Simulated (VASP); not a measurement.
# ZrMnF6 (Fm-3m) in VASP: single point with r2SCAN+U

Aim: the single point of ZrMnF6 with r2SCAN+U.

Program: VASP 6.6.1. These are calculated values, not measurements. Logs are shortened: lines on timing, memory, paths and dates and some standing lists are left out, and cuts for length are marked.

## 1. The cell of the first run

The structure is cubic, space group Fm-3m (No. 225). The conventional cell has a = 8.140 Å, b = 8.140 Å, c = 8.140 Å, α = 90.00°, β = 90.00°, γ = 90.00°. F (site symmetry 4mm) has 1 Zr at 2.00 Å and 1 Mn at 2.07 Å within 2.7 Å. Zr (site symmetry m-3m) has 6 F at 2.00 Å within 2.7 Å. Within 2.7 Å of Mn (site symmetry m-3m) lie 6 F at 2.07 Å.

## 2. Single point, r2SCAN+U, collinear spin, ferromagnetic start

Contents of POSCAR:

```
ZrMnF6
1.0
    0.0000000000      4.0698131100      4.0698131100
    4.0698131100      0.0000000000      4.0698131100
    4.0698131100      4.0698131100      0.0000000000
F Zr Mn
6 1 1
Direct
    0.2457500000      0.7542500000      0.2457500000
    0.2457500000      0.7542500000      0.7542500000
    0.7542500000      0.2457500000      0.7542500000
    0.7542500000      0.2457500000      0.2457500000
    0.2457500000      0.2457500000      0.7542500000
    0.7542500000      0.7542500000      0.2457500000
    0.0000000000      0.0000000000      0.0000000000
    0.5000000000      0.5000000000      0.5000000000
```

Contents of INCAR.step1:

```
SYSTEM = ZrMnF6
PREC     = Accurate       ! precision mode
ENCUT    = 520            ! plane-wave cutoff, eV
ISMEAR   = -1             ! smearing method
SIGMA    = 0.1            ! smearing width, eV
LREAL    = .False.        ! projectors in reciprocal space
LASPH    = .True.         ! aspherical terms in the spheres
NELM     = 150            ! most SCF steps
ISPIN    = 2              ! spin polarisation
MAGMOM   = 0.72 0.72 0.72 0.72 0.72 0.72 0.72 0.72 ! initial moments
LMAXMIX  = 4              ! l up to which the mixer works
LDAU     = .True.         ! DFT+U
LDAUTYPE = 2            
LDAUL    = -1 -1 2        ! shell
LDAUU    = 0 0 6.12       ! U, eV
LDAUJ    = 0 0 0        
NELECT   = 68.0         
NBANDS   = 48             ! bands
GGA      = PE             ! functional
ALGO     = Normal         ! electronic algorithm
EDIFF    = 1E-4           ! SCF threshold, eV
LWAVE    = .True.         ! write WAVECAR
LCHARG   = .False.        ! write CHGCAR
```

Contents of INCAR.step2:

```
SYSTEM = ZrMnF6
PREC     = Accurate       ! precision mode
ENCUT    = 520            ! plane-wave cutoff, eV
EDIFF    = 1E-6           ! SCF threshold, eV
ISMEAR   = -1             ! smearing method
SIGMA    = 0.1            ! smearing width, eV
LREAL    = .False.        ! projectors in reciprocal space
LASPH    = .True.         ! aspherical terms in the spheres
NELM     = 150            ! most SCF steps
ALGO     = Normal         ! electronic algorithm
ISIF     = 2              ! what is computed and relaxed
LWAVE    = .False.        ! write WAVECAR
LCHARG   = .True.         ! write CHGCAR
ISPIN    = 2              ! spin polarisation
MAGMOM   = 0.72 0.72 0.72 0.72 0.72 0.72 0.72 0.72 ! initial moments
LORBIT   = 11             ! projections on sites
LMAXMIX  = 4              ! l up to which the mixer works
LDAU     = .True.         ! DFT+U
LDAUTYPE = 2            
LDAUL    = -1 -1 2        ! shell
LDAUU    = 0 0 6.12       ! U, eV
LDAUJ    = 0 0 0        
LDAUPRINT= 1            
METAGGA  = R2SCAN         ! meta-GGA
LMIXTAU  = .True.       
LELF     = .True.         ! ELF
LVHAR    = .True.       
NELECT   = 68.0         
NBANDS   = 48             ! bands
ISTART   = 1
```

Contents of KPOINTS:

```
Automatic mesh
0
Gamma
  5 5 5
  0 0 0
```

Potentials or basis: VASP PAW PBE potentials, release 64 (F, Zr_sv, Mn_pv).

Launch:

```
cat potpaw_PBE.64/F/POTCAR potpaw_PBE.64/Zr_sv/POTCAR potpaw_PBE.64/Mn_pv/POTCAR > POTCAR
cp INCAR.step1 INCAR
mpirun -np 1 vasp_std > vasp.out
cp INCAR.step2 INCAR
mpirun -np 1 vasp_std > vasp.out
```

OUTCAR:

```text
SYSTEM = ZrMnF6
   PREC = Accurate
   ENCUT = 520
   EDIFF = 1E-6
   ISMEAR = -1
   LREAL = .False.
   LASPH = .True.
   NELM = 150
   ISIF = 2
   ISPIN = 2
   LORBIT = 11
   METAGGA = R2SCAN
   NELECT = 68.0
   ISTART = 1

 ion  position               nearest neighbor table
   1  0.246  0.754  0.246-   7 2.00   8 2.07
   2  0.246  0.754  0.754-   7 2.00   8 2.07
   3  0.754  0.246  0.754-   7 2.00   8 2.07
   4  0.754  0.246  0.246-   7 2.00   8 2.07
   5  0.246  0.246  0.754-   7 2.00   8 2.07
   6  0.754  0.754  0.246-   7 2.00   8 2.07
   7  0.000  0.000  0.000-   1 2.00   2 2.00   3 2.00   4 2.00   5 2.00   6 2.00
   8  0.500  0.500  0.500-   1 2.07   2 2.07   3 2.07   4 2.07   5 2.07   6 2.07

  LATTYP: Found a face centered cubic cell.
 ALAT       =     8.1396262200

  Lattice vectors:

 A1 = (   0.0000000000,   4.0698131100,   4.0698131100)
 A2 = (   4.0698131100,   0.0000000000,   4.0698131100)
 A3 = (   4.0698131100,   4.0698131100,   0.0000000000)

Analysis of symmetry for initial positions (statically):
=====================================================================
 Subroutine PRICEL returns:
 Original cell was already a primitive cell.

 Routine SETGRP: Setting up the symmetry group for a
 face centered cubic supercell.

 Subroutine GETGRP returns: Found 48 space group operations
 (whereof 48 operations were pure point group operations)
 out of a pool of 48 trial point group operations.

The static configuration has the point symmetry O_h .

Analysis of symmetry for dynamics (positions and initial velocities):
=====================================================================
 Subroutine PRICEL returns:
 Original cell was already a primitive cell.

 Routine SETGRP: Setting up the symmetry group for a
 face centered cubic supercell.

 Subroutine GETGRP returns: Found 48 space group operations
 (whereof 48 operations were pure point group operations)
 out of a pool of 48 trial point group operations.

The dynamic configuration has the point symmetry O_h .

Analysis of structural, dynamic, and magnetic symmetry:
=====================================================================
 Subroutine PRICEL returns:
 Original cell was already a primitive cell.

 Routine SETGRP: Setting up the symmetry group for a
 face centered cubic supercell.

 Subroutine GETGRP returns: Found 48 space group operations
 (whereof 48 operations were pure point group operations)
 out of a pool of 48 trial point group operations.

The overall configuration has the point symmetry O_h .

 Subroutine INISYM returns: Found 48 space group operations
 (whereof 48 operations are pure point group operations),
 and found     1 'primitive' translations

----------------------------------------------------------------------------------------

                                     Primitive cell

  volume of cell :     134.8197

  direct lattice vectors                    reciprocal lattice vectors
     0.000000000  4.069813110  4.069813110    -0.122855764  0.122855764  0.122855764
     4.069813110  0.000000000  4.069813110     0.122855764 -0.122855764  0.122855764
     4.069813110  4.069813110  0.000000000     0.122855764  0.122855764 -0.122855764

  length of vectors
     5.755584896  5.755584896  5.755584896     0.212792426  0.212792426  0.212792426

  position of ions in fractional coordinates (direct lattice)
     0.245750000  0.754250000  0.245750000
     0.245750000  0.754250000  0.754250000
     0.754250000  0.245750000  0.754250000
     0.754250000  0.245750000  0.245750000
     0.245750000  0.245750000  0.754250000
     0.754250000  0.754250000  0.245750000
     0.000000000  0.000000000  0.000000000
     0.500000000  0.500000000  0.500000000

  ion indices of the primitive-cell ions
   primitive index   ion index
                 1           1
[... 93 lines left out ...]
   METAGGA = R2SCAN    functional components
   LHFCALC =     F    Hartree Fock is set to
   AEXX    =    0.0000 exact exchange contribution
   IVDW    =     0    specifies the selected vdW correction
   LEPSILON=     F    determine dielectric tensor
   LRPA    =     F    only Hartree local field effects (RPA)
 spin polarized calculation
  energy-cutoff  :      520.00
  volume of cell :      134.82
 maximum number of plane-waves:      3695
 NGX is ok and might be reduce to    48
   NGX = 21   NGY = 21   NGZ = 21

atom =   8  type =  3  l = 2

 onsite density matrix

spin component  1

  0.9568  0.0000  0.0000  0.0000 -0.0000
  0.0000  0.9568 -0.0000  0.0000  0.0000
  0.0000 -0.0000  0.9972  0.0000 -0.0000
  0.0000  0.0000  0.0000  0.9568  0.0000
 -0.0000  0.0000 -0.0000  0.0000  0.9972

spin component  2

  0.0180  0.0000 -0.0000  0.0000  0.0000
  0.0000  0.0180  0.0000 -0.0000 -0.0000
 -0.0000  0.0000  0.0535 -0.0000  0.0000
  0.0000 -0.0000 -0.0000  0.0180 -0.0000
  0.0000 -0.0000  0.0000 -0.0000  0.0535

 occupancies and eigenvectors

  o =  0.0180  v =  0.0000  0.0000  0.0000  0.0000  0.0000  1.0000  0.0000  0.0000  0.0000  0.0000      0.0000  0.0000  0.0000  0.0000  0.0000  0.0000  0.0000  0.0000  0.0000  0.0000
  o =  0.0180  v =  0.0000  0.0000  0.0000  0.0000  0.0000  0.0000  1.0000  0.0000 -0.0084  0.0000      0.0000  0.0000  0.0000  0.0000  0.0000  0.0000  0.0000  0.0000  0.0000  0.0000
  o =  0.0180  v =  0.0000  0.0000  0.0000  0.0000  0.0000  0.0000 -0.0084 -0.0000 -1.0000 -0.0000      0.0000  0.0000  0.0000  0.0000  0.0000  0.0000  0.0000  0.0000  0.0000  0.0000
  o =  0.0535  v =  0.0000  0.0000  0.0000  0.0000  0.0000  0.0000  0.0000 -1.0000  0.0000  0.0056      0.0000  0.0000  0.0000  0.0000  0.0000  0.0000  0.0000  0.0000  0.0000  0.0000
  o =  0.0535  v =  0.0000  0.0000  0.0000  0.0000  0.0000  0.0000  0.0000 -0.0056 -0.0000 -1.0000      0.0000  0.0000  0.0000  0.0000  0.0000  0.0000  0.0000  0.0000  0.0000  0.0000
  o =  0.9568  v =  0.0000 -0.5919  0.0000 -0.8060  0.0000  0.0000  0.0000  0.0000  0.0000  0.0000      0.0000  0.0000  0.0000  0.0000  0.0000  0.0000  0.0000  0.0000  0.0000  0.0000
  o =  0.9568  v =  0.0000 -0.8060  0.0000  0.5919  0.0000  0.0000  0.0000  0.0000  0.0000  0.0000      0.0000  0.0000  0.0000  0.0000  0.0000  0.0000  0.0000  0.0000  0.0000  0.0000
  o =  0.9568  v =  1.0000  0.0000  0.0000  0.0000  0.0000  0.0000  0.0000  0.0000  0.0000  0.0000      0.0000  0.0000  0.0000  0.0000  0.0000  0.0000  0.0000  0.0000  0.0000  0.0000
  o =  0.9972  v =  0.0000  0.0000  0.0025 -0.0000  1.0000  0.0000  0.0000  0.0000  0.0000  0.0000      0.0000  0.0000  0.0000  0.0000  0.0000  0.0000  0.0000  0.0000  0.0000  0.0000
  o =  0.9972  v =  0.0000  0.0000  1.0000  0.0000 -0.0025  0.0000  0.0000  0.0000  0.0000  0.0000      0.0000  0.0000  0.0000  0.0000  0.0000  0.0000  0.0000  0.0000  0.0000  0.0000

 number of electron      68.0000012 magnetization       4.2503731

 Free energy of the ion-electron system (eV)
  ---------------------------------------------------
  ext. energy  EPLUGINS =         0.00000000
  ---------------------------------------------------
  free energy    TOTEN  =       -79.30125251 eV

  energy without entropy =      -79.14101120  energy(sigma->0) =      -79.22113185

 E-fermi :   5.0793     XC(G=0):  -8.8669

 val. band max:        5.0788384480   @ k =   0.2000   0.0000   0.0000
 cond. band min:       5.0815776099   @ k =   0.4000   0.2000   0.0000
 fundamental gap:      0.0027391619
 Fermi energy:         5.0792722039

 spin component 1

 k-point     1 :       0.0000    0.0000    0.0000
  band No.  band energies     occupation
      1     -50.4471      1.00000
      2     -50.4471      1.00000
      3     -50.4470      1.00000
      4     -48.3212      1.00000
      5     -26.9700      1.00000
      6     -26.9700      1.00000
[... 479 lines left out ...]
     45      10.5123      0.00000
     46      11.0694      0.00000
 Fermi energy:         5.0792722039

 spin component 2

 k-point     1 :       0.0000    0.0000    0.0000
  band No.  band energies     occupation
      1     -48.8037      1.00000
      2     -43.8342      1.00000
      3     -43.8342      1.00000
      4     -43.8341      1.00000
      5     -27.3583      1.00000
      6     -27.3583      1.00000
[... 479 lines left out ...]
     45      10.6736      0.00000
     46      11.3387      0.00000
 [bands above 46 left out]

------------------------ aborting loop because EDIFF is reached ----------------------------------------

  FORCE on cell =-STRESS in cart. coord.  units (eV):
  Direction    XX          YY          ZZ          XY          YZ          ZX
  --------------------------------------------------------------------------------------
  -------------------------------------------------------------------------------------
  Total       14.5364853     14.5364853     14.5364853      0.0000000      0.0000000      0.0000000
  in kB      172.7494208    172.7494208    172.7494208      0.0000000      0.0000000      0.0000000
  external PRESSURE =     172.7494208 kB  Pullay stress =       0.0000000 kB

 VOLUME and BASIS-vectors are now :
 -----------------------------------------------------------------------------
  energy-cutoff  :      520.00
  volume of cell :      134.82
      direct lattice vectors                 reciprocal lattice vectors
     0.000000000  4.069813110  4.069813110    -0.122855764  0.122855764  0.122855764
     4.069813110  0.000000000  4.069813110     0.122855764 -0.122855764  0.122855764
     4.069813110  4.069813110  0.000000000     0.122855764  0.122855764 -0.122855764

 POSITION                                       TOTAL-FORCE (eV/Angst)
 -----------------------------------------------------------------------------------
      4.06981      2.00031      4.06981        -0.000000      1.328526      0.000000
      6.13931      4.06981      4.06981        -1.328526      0.000000      0.000000
      4.06981      6.13931      4.06981        -0.000000     -1.328526      0.000000
      2.00031      4.06981      4.06981         1.328526      0.000000      0.000000
      4.06981      4.06981      2.00031        -0.000000      0.000000      1.328526
      4.06981      4.06981      6.13931        -0.000000      0.000000     -1.328526
      0.00000      0.00000      0.00000        -0.000000      0.000000      0.000000
      4.06981      4.06981      4.06981        -0.000000      0.000000      0.000000
 -----------------------------------------------------------------------------------
    total drift:                               -0.000000     -0.000000      0.000000

  FREE ENERGIE OF THE ION-ELECTRON SYSTEM (eV)
  ---------------------------------------------------
  free  energy   TOTEN  =       -79.3012525087 eV

  energy  without entropy=      -79.1410111980  energy(sigma->0) =      -79.22113185

 total charge

# of ion       s       p       d       tot
------------------------------------------
    1        1.745   4.437   0.000   6.182
    2        1.745   4.437   0.000   6.182
    3        1.745   4.437   0.000   6.182
    4        1.745   4.437   0.000   6.182
    5        1.745   4.437   0.000   6.182
    6        1.745   4.437   0.000   6.182
    7        2.170   6.074   1.630   9.874
    8        0.178   6.157   5.006  11.342
--------------------------------------------------
tot         12.816  38.853   6.636  58.305

 magnetization (x)

# of ion       s       p       d       tot
------------------------------------------
    1        0.002   0.006   0.000   0.009
    2        0.002   0.006   0.000   0.009
    3        0.002   0.006   0.000   0.009
    4        0.002   0.006   0.000   0.009
    5        0.002   0.006   0.000   0.009
    6        0.002   0.006   0.000   0.009
    7       -0.003  -0.002  -0.564  -0.569
    8        0.019   0.019   4.694   4.732
--------------------------------------------------
tot          0.031   0.055   4.130   4.217
```

Run time: 11 min. Hardware: 1 thread of Intel Xeon Platinum 8259CL at 2.50GHz (Skylake/Cascade Lake), shared host; peak memory 0.5 GiB.

Results:

```
Free energy                                           : -79.3013 eV
Largest force                                         : 1.329 eV/Å
Net moment                                            : 4.25 μB per cell
Site moments                                          : F +0.01; Zr -0.57; Mn +4.73 μB
Valence electrons inside the program's atomic spheres : F 6.18; Zr 9.87; Mn 11.34
```

Forces in eV/Å, atoms in the order of the input:
```
F    0.000  1.329  0.000
F   -1.329  0.000  0.000
F    0.000 -1.329  0.000
F    1.329  0.000  0.000
F    0.000  0.000  1.329
F    0.000  0.000 -1.329
Zr   0.000  0.000  0.000
Mn   0.000  0.000  0.000
```

Eigenvalues of the final occupation matrices:
```csv
site,spin,trace,eigenvalues
site 8 d,1,4.86,0.96 0.96 0.96 1.00 1.00
site 8 d,2,0.16,0.02 0.02 0.02 0.05 0.05
```

Caveat: the cell carries a net charge on a neutralising background, which shifts energy and pressure; the cell is charged against a uniform background, so pressure and absolute levels hang on convention; the PAW data sets were made with another functional, which shifts forces and pressure a little; a cell with one magnetic atom can't hold antiferromagnetic order, which such compounds often take.
